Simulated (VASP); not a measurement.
Input:

```
Fe3Ge
1.0
    0.00000     2.78149     2.78149
    2.78149     0.00000     2.78149
    2.78149     2.78149     0.00000
Fe Ge
3 1
Direct
  0.50000   0.50000   0.50000
  0.25000   0.25000   0.25000
  0.75000   0.75000   0.75000
  0.00000   0.00000   0.00000
```

The numbers are results of LDA (Ceperley-Alder, Perdew-Zunger), VASP's LDA PAW potentials (set 64) (plane waves; VASP), not measurements. Numerical set-up: 400 eV cut-off, 11×11×11 Γ-centred mesh, tetrahedra with Blöchl corrections, potentials Fe Ge_d.

The run has a spin-polarised start.

Problem. Estimate the cell moment, energy per atom (σ→0), band gap (on the k-mesh) with the smallest direct gap where there is one.

Solution. 
```
Item                                                        Result
------------------------  ----------------------------------------
band gap (on the k-mesh)  none (metal, semimetal or under 0.01 eV)
cell moment                                                4.46 μB
energy per atom (σ→0)                               -8.417 eV/atom
```

Problem. Give the moment on each site (PAW-sphere projection).

Solution. 
```csv
site,moment (μB)
Fe1,2.35
Fe2,1.05
Fe3,1.05
Ge4,-0.04
```

The absolute energy has meaning only against runs of the same code, potentials and settings.

The structure comes from a computed database's Fe3Ge entry (Fm-3m); how it stands against other phases isn't given here. It was relaxed first, which changed the volume by -9 %.
